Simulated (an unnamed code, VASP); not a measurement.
# Hf36F (F/Hf(0001)): VASP beside the unnamed code

One calculation is typed for both programs; each brings its own data sets. How far apart do they land? Of the first pair: The structure shown is the start of the unnamed-code relaxation below; VASP solves that cell, so the two are compared at the walk's first step.

Program: the unnamed code. Level of theory: plane waves, with VASP 6.6.1 beside it; PBE. Results are calculated unless marked as measured.

### Step 1. Starting point

The cell holds 37 atoms: 36 Hf and 1 F. Its edges and angles: a = 9.600 Å, b = 9.600 Å, c = 27.066 Å, α = 90.0°, β = 90.0°, γ = 60.0°. Vacuum lies along c.

### Step 2. The unnamed code: relaxation, PBE

The unnamed code runs on its default PAW (the set named soft_2) files.

The two programs are compared at the cell with which this relaxation starts, whose forces are those of its first step.

input.yaml

```yaml
crystal:
  lattice:
    - [9.6, 0.0, 0.0]
    - [4.8, 8.3138438763, 0.0]
    - [0.0, 0.0, 27.0657541454]
  atoms:
    - { symbol: Hf, position: [0.2222222222, 0.2222222222, 0.3325235259] }
    - { symbol: Hf, position: [0.0, 0.0, 0.4260439202] }
    - { symbol: Hf, position: [0.2222222222, 0.2222222222, 0.5235696736] }
    - { symbol: Hf, position: [0.0, 0.0, 0.6114818104] }
    - { symbol: Hf, position: [0.2222222222, 0.5555555556, 0.3325235259] }
    - { symbol: Hf, position: [0.0, 0.3333333333, 0.4260439202] }
    - { symbol: Hf, position: [0.2222222222, 0.5555555556, 0.5235696736] }
    - { symbol: Hf, position: [0.0, 0.3333333333, 0.6114818104] }
    - { symbol: Hf, position: [0.2222222222, 0.8888888889, 0.3325235259] }
    - { symbol: Hf, position: [0.0, 0.6666666667, 0.4260439202] }
    - { symbol: Hf, position: [0.2222222222, 0.8888888889, 0.5235696736] }
    - { symbol: Hf, position: [0.0, 0.6666666667, 0.6114818104] }
    - { symbol: Hf, position: [0.5555555556, 0.2222222222, 0.3325235259] }
    - { symbol: Hf, position: [0.3333333333, 0.0, 0.4260439202] }
    - { symbol: Hf, position: [0.5555555556, 0.2222222222, 0.5235696736] }
    - { symbol: Hf, position: [0.3333333333, 0.0, 0.6114818104] }
    - { symbol: Hf, position: [0.5555555556, 0.5555555556, 0.3325235259] }
    - { symbol: Hf, position: [0.3333333333, 0.3333333333, 0.4260439202] }
    - { symbol: Hf, position: [0.5555555556, 0.5555555556, 0.5235696736] }
    - { symbol: Hf, position: [0.3333333333, 0.3333333333, 0.6114818104] }
    - { symbol: Hf, position: [0.5555555556, 0.8888888889, 0.3325235259] }
    - { symbol: Hf, position: [0.3333333333, 0.6666666667, 0.4260439202] }
    - { symbol: Hf, position: [0.5555555556, 0.8888888889, 0.5235696736] }
    - { symbol: Hf, position: [0.3333333333, 0.6666666667, 0.6114818104] }
    - { symbol: Hf, position: [0.8888888889, 0.2222222222, 0.3325235259] }
    - { symbol: Hf, position: [0.6666666667, 0.0, 0.4260439202] }
    - { symbol: Hf, position: [0.8888888889, 0.2222222222, 0.5235696736] }
    - { symbol: Hf, position: [0.6666666667, 0.0, 0.6114818104] }
    - { symbol: Hf, position: [0.8888888889, 0.5555555556, 0.3325235259] }
    - { symbol: Hf, position: [0.6666666667, 0.3333333333, 0.4260439202] }
    - { symbol: Hf, position: [0.8888888889, 0.5555555556, 0.5235696736] }
    - { symbol: Hf, position: [0.6666666667, 0.3333333333, 0.6114818104] }
    - { symbol: Hf, position: [0.8888888889, 0.8888888889, 0.3325235259] }
    - { symbol: Hf, position: [0.6666666667, 0.6666666667, 0.4260439202] }
    - { symbol: Hf, position: [0.8888888889, 0.8888888889, 0.5235696736] }
    - { symbol: Hf, position: [0.6666666667, 0.6666666667, 0.6114818104] }
    - { symbol: F, position: [0.1111111111, 0.1111111111, 0.6674764741] }
kpoints:
  mp_grid: { grid: [4, 4, 1] }
hamiltonian:
  xc: pbe
scf:
  occupations: { method: fermi_dirac, width: 0.1 }
  convergence: { dr2_threshold: 1.0e-08 }
efield:
  axis: 3
  dipole_correction: true
  ramp_position: 0.97
  ramp_width: 0.06
relax:
  f_tol: 0.02
  max_steps: 60
  constraints:
    - { sites: [0, 1, 4, 5, 8, 9, 12, 13, 16, 17, 20, 21, 24, 25, 28, 29, 32, 33] }
output:
  write_potential: true
  write_density: true
  volumetric_format: npy
```

On the command line:

```bash
> dft run input.yaml --threads 4 --pin off --max-ram 16384MiB --backend cpu --events-out ev --progress --plain --runs-dir out
```

Numbers of over 12 decimals in the logs are rounded to 6 here.

Output:

```text
Engine: dft, aarch64-unknown-linux-gnu
Pseudopotentials: kind: paw
Pseudopotential: Hf, paw, valence charge 26, recommended cutoff 420 eV (normal), Hf.paw
Pseudopotential: F, paw, valence charge 7, recommended cutoff 420 eV (normal), F.paw
Functional definition: PBE
  parameter kappa = 0.804
  parameter beta = 0.066725
  exchange = pbe_x(kappa = kappa, mu = beta*pi^2/3)
  correlation = pbe_c(beta = beta)
Crystal: 37 atoms, lattice volume = 2160.196 Å³
Basis set: ecut = 420 eV, 42061 PW (Γ), exchange–correlation on 144×144×384 points (8 copies of the dense FFT grid, shifted against one another)
Bands: 566, of which v1, the nominal top of the filled ones, is band 472 counted from 1 (471 counted from 0)
Symmetry: 6 space group operations
Space group: P3m1 (ITA 156), of the structure as read, at distance tolerance 1.3e-4 Å
k-points: 4 of 16 (time reversal used)
Non-local potential: Hf, projectors of the file, l = 0: 3, l = 1: 2, l = 2: 2, l = 3: 3
Non-local potential: F, projectors of the file, l = 0: 2, l = 1: 2, l = 2: 1
PAW form: soft (Blöchl's): semilocal exchange-correlation on the pseudo side does not see the compensation charge
PAW one-centre angular grid: Hf, 590 points (default); XC on 64 Gauss nodes
PAW one-centre angular grid: F, 110 points (default); XC on 64 Gauss nodes
Initial density: superposition of atomic densities (neutral atoms: chi_scale 0, normalization atom), corrected by the library's trained network
Initial wavefunctions: pseudopotential atomic-orbital guess
Functional: x = pbe(κ = 0.804, μ = 0.219515), c = pbe(β = 0.066725)
SCF iter   1: F=—  HF=-566763.095306 eV  |F-HF|=—  |Δ(HF+E_count)|=         —  Δρ=6.10e-3  dr2=1.65e1  ethr=1.77e-3  p=-0.000 e·Å  D=-6.79e-6 V/Å  ΔV_dip=0.00 eV  dr2_dipole=4.05e-1  V_vac-E_F(+/−)=4.44/4.44 eV  ⟨swp⟩=6.0  Hψ=8098  notcnv=0  defer=44
efield: sawtooth ramp at fractional position 0.9700 (set: `efield.ramp_position`, or a place that a band, a saddle search or an elastic batch's reference lends), width 0.0600; the density the first Hamiltonian is built on has a dipole p = -0.000 e·Å; the dipole correction subtracts the counter field D = -6.79e-6 V/Å, which shifts the + side's vacuum level by +0.00 eV against the − side's; the planar-averaged density in the ramp window peaks in size at 2.5e-5 e/Å³
preconditioner: auto → LDOS  [metal: Δε(μ)=0.006 eV  Ē_g=16.891 eV  σ=0.100 eV  W_gap=0.01  n_scr=500 (ndim 8)  ℏωp=23.6 eV  f_vac=0.575  D(μ)=51.84/eV (n_scr^D=334)  β→1.0]
SCF iter   2: F=—  HF=-566762.721952 eV  |F-HF|=—  |Δ(HF+E_count)|=   3.73e-1  Δρ=2.20e-3  dr2=7.02e-1  ethr=1.75e-3  p=0.017 e·Å  D=1.42e-3 V/Å  ΔV_dip=-0.04 eV  dr2_dipole=1.99e-2  V_vac-E_F(+/−)=4.32/4.36 eV  ⟨swp⟩=2.0  Hψ=2794  notcnv=0  defer=81
SCF iter   3: F=—  HF=-566762.703814 eV  |F-HF|=—  |Δ(HF+E_count)|=   1.81e-2  Δρ=9.02e-4  dr2=8.31e-2  ethr=7.44e-5  p=0.017 e·Å  D=1.44e-3 V/Å  ΔV_dip=-0.04 eV  dr2_dipole=1.25e-3  V_vac-E_F(+/−)=4.34/4.38 eV  ⟨swp⟩=2.0  Hψ=3559  notcnv=0  defer=74
SCF iter   4: F=—  HF=-566762.701341 eV  |F-HF|=—  |Δ(HF+E_count)|=   2.47e-3  Δρ=2.62e-4  dr2=2.97e-3  ethr=8.81e-6  p=0.025 e·Å  D=2.06e-3 V/Å  ΔV_dip=-0.06 eV  dr2_dipole=6.00e-5  V_vac-E_F(+/−)=4.32/4.37 eV  ⟨swp⟩=2.0  Hψ=3936  notcnv=0  defer=74
SCF iter   5: F=—  HF=-566762.702236 eV  |F-HF|=—  |Δ(HF+E_count)|=   8.95e-4  Δρ=1.14e-4  dr2=7.69e-4  ethr=3.15e-7  p=0.029 e·Å  D=2.47e-3 V/Å  ΔV_dip=-0.07 eV  dr2_dipole=5.70e-5  V_vac-E_F(+/−)=4.31/4.38 eV  ⟨swp⟩=2.0  Hψ=3947  notcnv=0  defer=74
SCF iter   6: F=—  HF=-566762.702434 eV  |F-HF|=—  |Δ(HF+E_count)|=   1.98e-4  Δρ=4.28e-5  dr2=1.01e-4  ethr=8.15e-8  p=0.033 e·Å  D=2.74e-3 V/Å  ΔV_dip=-0.07 eV  dr2_dipole=3.99e-5  V_vac-E_F(+/−)=4.30/4.38 eV  ⟨swp⟩=2.0  Hψ=3947  notcnv=0  defer=74
SCF iter   7: F=—  HF=-566762.702471 eV  |F-HF|=—  |Δ(HF+E_count)|=   3.72e-5  Δρ=1.76e-5  dr2=1.40e-5  ethr=1.07e-8  p=0.034 e·Å  D=2.84e-3 V/Å  ΔV_dip=-0.08 eV  dr2_dipole=5.99e-7  V_vac-E_F(+/−)=4.30/4.38 eV  ⟨swp⟩=2.0  Hψ=4113  notcnv=0  defer=74
SCF iter   8: F=—  HF=-566762.702694 eV  |F-HF|=—  |Δ(HF+E_count)|=   2.23e-4  Δρ=6.97e-6  dr2=1.62e-6  ethr=1.49e-9  p=0.035 e·Å  D=2.90e-3 V/Å  ΔV_dip=-0.08 eV  dr2_dipole=7.94e-8  V_vac-E_F(+/−)=4.30/4.38 eV  ⟨swp⟩=2.2  Hψ=4029  notcnv=0  defer=74
SCF iter   9: F=—  HF=-566762.702697 eV  |F-HF|=—  |Δ(HF+E_count)|=   2.42e-6  Δρ=2.74e-6  dr2=1.14e-6  ethr=1.72e-10  p=0.035 e·Å  D=2.94e-3 V/Å  ΔV_dip=-0.08 eV  dr2_dipole=2.17e-7  V_vac-E_F(+/−)=4.30/4.38 eV  ⟨swp⟩=2.8  Hψ=4559  notcnv=0  defer=74
SCF iter  10: F=—  HF=-566762.702697 eV  |F-HF|=—  |Δ(HF+E_count)|=   3.58e-7  Δρ=1.62e-6  dr2=2.69e-7  ethr=1.21e-10  p=0.035 e·Å  D=2.96e-3 V/Å  ΔV_dip=-0.08 eV  dr2_dipole=3.30e-8  V_vac-E_F(+/−)=4.30/4.38 eV  ⟨swp⟩=2.0  Hψ=3316  notcnv=0  defer=74
[...]
k-point 3: bands = [... 468 lower, 4.7977, 4.8347, 4.8589, 4.9040, 4.9235, 4.9570, 4.9804, 5.0215, ... 90 higher]
--- Relaxed structure (5 steps of the walk, 5 accepted, 0 SCFs on fresh bases) ---
  F+E_penalty+E_count = -566762.95679216 eV   max|allowed force component| = 1.900e-2 eV/Å
  atoms:
    - { symbol: Hf, position: [0.222222, 0.222222, 0.332524] }
    - { symbol: Hf, position: [1.1111101403313757e-11, 1.1111101403313758e-11, 0.426044] }
    - { symbol: Hf, position: [0.221121, 0.221121, 0.524963] }
    - { symbol: Hf, position: [-0.00282336, -0.00282336, 0.613105] }
    - { symbol: Hf, position: [0.222222, 0.555556, 0.332524] }
    - { symbol: Hf, position: [1.1111084274872951e-11, 0.333333, 0.426044] }
    - { symbol: Hf, position: [0.221718, 0.555807, 0.522750] }
    - { symbol: Hf, position: [-0.00282336, 0.338980, 0.613105] }
    - { symbol: Hf, position: [0.222222, 0.888889, 0.332524] }
    - { symbol: Hf, position: [-2.2222224060897133e-11, 0.666667, 0.426044] }
    - { symbol: Hf, position: [0.221121, 0.891092, 0.524963] }
    - { symbol: Hf, position: [0.00133998, 0.665997, 0.610979] }
    - { symbol: Hf, position: [0.555556, 0.222222, 0.332524] }
    - { symbol: Hf, position: [0.333333, 1.1111101403313758e-11, 0.426044] }
    - { symbol: Hf, position: [0.555807, 0.221718, 0.522750] }
    - { symbol: Hf, position: [0.338980, -0.00282336, 0.613105] }
    - { symbol: Hf, position: [0.555556, 0.555556, 0.332524] }
    - { symbol: Hf, position: [0.333333, 0.333333, 0.426044] }
    - { symbol: Hf, position: [0.555807, 0.555807, 0.522750] }
    - { symbol: Hf, position: [0.335353, 0.335353, 0.610826] }
    - { symbol: Hf, position: [0.555556, 0.888889, 0.332524] }
    - { symbol: Hf, position: [0.333333, 0.666667, 0.426044] }
    - { symbol: Hf, position: [0.556126, 0.888604, 0.523134] }
    - { symbol: Hf, position: [0.335353, 0.662627, 0.610826] }
[...]
- { symbol: Hf, position: [0.888889, 0.555556, 0.332524] }
    - { symbol: Hf, position: [0.666667, 0.333333, 0.426044] }
    - { symbol: Hf, position: [0.888604, 0.556126, 0.523134] }
    - { symbol: Hf, position: [0.662627, 0.335353, 0.610826] }
    - { symbol: Hf, position: [0.888889, 0.888889, 0.332524] }
    - { symbol: Hf, position: [0.666667, 0.666667, 0.426044] }
    - { symbol: Hf, position: [0.888604, 0.888604, 0.523134] }
    - { symbol: Hf, position: [0.665997, 0.665997, 0.610979] }
    - { symbol: F, position: [0.111111, 0.111111, 0.658456] }
```

It took 28 min on 4 threads of Arm Neoverse V1, shared host; peak memory 10 GiB.

The column dr2 measures how far the density is from self-consistency, as an energy; F and HF (Harris–Foulkes) agree once it is small.

### Step 3. VASP: single point, PBE, start cell, pair 1

The same cell, functional, mesh and smearing now go to VASP, with its own data sets.

Lines of VASP's logs that name or quote its potential files are left out.

INCAR

```
SYSTEM = Hf36F
PREC = Accurate
ENCUT = 520
EDIFF = 1E-06
NELM = 120
ISMEAR = -1
SIGMA = 0.1
LREAL = Auto
ALGO = Normal
GGA = PE
NBANDS = 212
LASPH = .TRUE.
LORBIT = 11
LWAVE = .FALSE.
LCHARG = .FALSE.
ISIF = 2
LDIPOL = .TRUE.
IDIPOL = 3
DIPOL = 0.5 0.5 0.479
LVHAR = .TRUE.
GGA_COMPAT = .FALSE.
NELMDL = -8
KPAR = 4
```

POSCAR

```
Hf36F
1.0
    9.6000000000      0.0000000000      0.0000000000
    4.8000000000      8.3138438763      0.0000000000
    0.0000000000      0.0000000000     27.0657541454
Hf F
36 1
Direct
    0.2222222598      0.2222221821      0.3325235259
    0.0000000318      0.9999999540      0.4260439202
    0.2222222598      0.2222221821      0.5235696712
    0.0000000318      0.9999999540      0.6114817977
    0.2222222598      0.5555554979      0.3325235259
    0.0000000318      0.3333332698      0.4260439202
    0.2222222598      0.5555554979      0.5235696712
    0.0000000318      0.3333332698      0.6114817977
    0.2222222598      0.8888888137      0.3325235259
    0.0000000092      0.6666666232      0.4260439202
    0.2222222598      0.8888888137      0.5235696712
    0.0000000092      0.6666666232      0.6114817977
    0.5555555756      0.2222221821      0.3325235259
    0.3333333475      0.9999999540      0.4260439202
    0.5555555756      0.2222221821      0.5235696712
    0.3333333475      0.9999999540      0.6114817977
    0.5555555756      0.5555554979      0.3325235259
    0.3333333450      0.3333332673      0.4260439202
    0.5555555756      0.5555554979      0.5235696712
    0.3333333450      0.3333332673      0.6114817977
    0.5555555932      0.8888888312      0.3325235259
    0.3333333450      0.6666666432      0.4260439202
    0.5555555932      0.8888888312      0.5235696712
    0.3333333450      0.6666666432      0.6114817977
    0.8888888914      0.2222221821      0.3325235259
    0.6666667009      0.9999999315      0.4260439202
    0.8888888914      0.2222221821      0.5235696712
    0.6666667009      0.9999999315      0.6114817977
    0.8888889089      0.5555555155      0.3325235259
    0.6666667209      0.3333332673      0.4260439202
    0.8888889089      0.5555555155      0.5235696712
    0.6666667209      0.3333332673      0.6114817977
    0.8888889089      0.8888888312      0.3325235259
    0.6666667009      0.6666666232      0.4260439202
    0.8888889089      0.8888888312      0.5235696712
    0.6666667009      0.6666666232      0.6114817977
    0.1111111370      0.1111110593      0.6674764687
```

KPOINTS

```
Automatic mesh
0
Gamma
4 4 1
0 0 0
```

PAW data sets: Hf_pv and F (PBE family, release 64).

On the command line:

```bash
> mpirun -np 4 vasp_std
```

Output:

```text
[banner, memory and clock lines left out]
running    4 mpi-ranks, on    1 nodes
[...]
LDA part: xc-table for (Slater+PW92), standard interpolation
 POSCAR, INCAR and KPOINTS ok, starting setup
[...]
entering main loop
       N       E                     dE             d eps       ncg     rms          rms(c)
DAV:   1     0.176417487591E+04    0.17642E+04   -0.19945E+05  2256   0.145E+03
DAV:   2    -0.197631301035E+03   -0.19618E+04   -0.19155E+04  1956   0.336E+02
DAV:   3    -0.362706370239E+03   -0.16508E+03   -0.15905E+03  2144   0.657E+01
DAV:   4    -0.375129191194E+03   -0.12423E+02   -0.11890E+02  2328   0.143E+01
[...]
DAV:  63    -0.347241888122E+03    0.63276E-05   -0.15317E-05  1896   0.926E-03    0.121E-01
DAV:  64    -0.347241880206E+03    0.79162E-05   -0.25962E-05  2136   0.115E-02    0.538E-02
DAV:  65    -0.347241881110E+03   -0.90397E-06   -0.57855E-06  1752   0.505E-03
   1 F= -.34724188E+03 E0= -.34638118E+03  d E =-.172141E+01
```

OUTCAR, selected parts (step 3):

```text
  Total      -15.9038856    -15.9038856    -19.6800249      0.0000000      0.0000000      0.0000000
  in kB      -11.7956152    -11.7956152    -14.5963072      0.0000000      0.0000000      0.0000000
  external PRESSURE =     -12.7291792 kB  Pullay stress =       0.0000000 kB

 POSITION                                       TOTAL-FORCE (eV/Angst)
 -----------------------------------------------------------------------------------
      3.20000      1.84752      9.00000         0.004537      0.002620      0.683185
      4.80000      8.31384     11.53120        -0.015575     -0.008992     -0.657996
      3.20000      1.84752     14.17081        -0.053536     -0.030909      0.115739
      4.80000      8.31384     16.55022        -0.089611     -0.051737      0.588428
      4.80000      4.61880      9.00000        -0.005053      0.002917      0.702217
      1.60000      2.77128     11.53120         0.000000      0.017984     -0.657996
      4.80000      4.61880     14.17081        -0.004239      0.002448      0.021061
      1.60000      2.77128     16.55022        -0.000000      0.103474      0.588428
      6.40000      7.39008      9.00000         0.000000     -0.005239      0.683185
      3.20000      5.54256     11.53120         0.017533     -0.010123     -0.707872
      6.40000      7.39008     14.17081         0.000000      0.061818      0.115739
      3.20000      5.54256     16.55022         0.005193     -0.002998     -0.078038
      6.40000      1.84752      9.00000         0.000000     -0.005835      0.702217
      8.00000      8.31384     11.53120         0.015575     -0.008992     -0.657996
[...]
-----------------------------------------------------------------------------------
    total drift:                                0.000027      0.002506      0.023315

  FREE ENERGIE OF THE ION-ELECTRON SYSTEM (eV)
  ---------------------------------------------------
  free  energy   TOTEN  =      -347.2418811102 eV

  energy  without entropy=     -345.5204754640  energy(sigma->0) =     -346.38117829

[... 3 further parts left out ...]
[key lines of the parts left out:]
E-fermi :  -0.7524
```

This run has no spin polarisation. Its electron count is odd, so without a moment it is a metal by construction.

### Step 4. Differences

Known differences besides the potentials themselves: the data sets hold 943 valence electrons in the unnamed code (on its default PAW (the set named soft_2) files) and 367 in VASP; the cutoff is 420 eV in the unnamed code and 520 eV in VASP (PREC = Accurate, projectors in real space). Total energies have different zeros and are not compared.

Forces on 9 of the 37 atoms, those with the largest forces and the largest differences (eV/Å; atoms numbered as in POSCAR):

| atom | unnamed code x, y, z | VASP x, y, z |
| --- | --- | --- |
| Hf5 | -0.005, 0.003, 0.667 | -0.005, 0.003, 0.702 |
| Hf10 | 0.017, -0.010, -0.689 | 0.018, -0.010, -0.708 |
| Hf12 | 0.006, -0.003, -0.032 | 0.005, -0.003, -0.078 |
| Hf13 | 0.000, -0.006, 0.667 | 0.000, -0.006, 0.702 |
| Hf17 | 0.005, 0.003, 0.667 | 0.005, 0.003, 0.702 |
| Hf26 | 0.000, 0.020, -0.689 | 0.000, 0.020, -0.708 |
| Hf34 | -0.017, -0.010, -0.689 | -0.018, -0.010, -0.708 |
| Hf36 | -0.006, -0.003, -0.032 | -0.005, -0.003, -0.078 |
| F37 | 0.000, 0.000, -1.415 | 0.000, 0.000, -1.502 |

The forces differ by 20 meV/Å r.m.s., which is 6.2 % of the r.m.s. force of 0.329 eV/Å (both taken over all components). VASP's last cycles still show a density residual of 5e-03, so its state may not be settled. Where the cell holds vacuum, a pressure given here is an average over it and none of the material.

### Step 5. The unnamed code: relaxation, PBE

This run makes the geometry at which the two programs are then compared.

The structure compared here is the end of the unnamed-code relaxation.

This is the run of step 2 again, met here at its other cell.

[end of part 1 of 2]

[Lines on the potential files, build, host, timing and source positions are cut from VASP's logs without a mark.]

[Logs are printed without paths, hosts, clocks, repeated set-up lines and the standing remarks that a program may print on its own settings, such as how far it seeks lower states.]

[Hosts, paths, dates, database ids (printed as entryN), source tags and the programs' standing remarks are cut or masked in the printed files.]

[VASP runs that did not converge can be left out without a line of their own.]
